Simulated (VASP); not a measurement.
Energy against volume of EuS (rock salt). All values below come from AM05 GGA, VASP's PBE PAW potentials (set 64) (plane waves; VASP). Run with 520 eV cut-off, 8×8×8 Γ-centred mesh, Gaussian smearing of 0.050 eV, potentials Eu_2 S.

The 4f electrons are frozen in the core of the lanthanide potential, so 4f levels, which can set the real gap, and their magnetism are missing.

```tsv
V (Å³/atom)	E (eV/atom)
22.888	-5.38192
23.619	-5.39640
24.349	-5.40095
25.080	-5.39706
```

### Question
Fit these four points and predict the energy of the run at 25.810 Å³/atom.

### Answer
A cubic in V^(−2/3), the third-order Birch-Murnaghan form, passes through the four points with V0 = 24.36 Å³/atom and B0 = 61 GPa, and gives -5.3860 eV/atom there. The run gave -5.3860 eV/atom, +0.0 meV/atom from the fit; all five points give B0 = 61 GPa.

The compound is EuS in the rock salt structure. It was relaxed first, which changed the volume by -8 %.
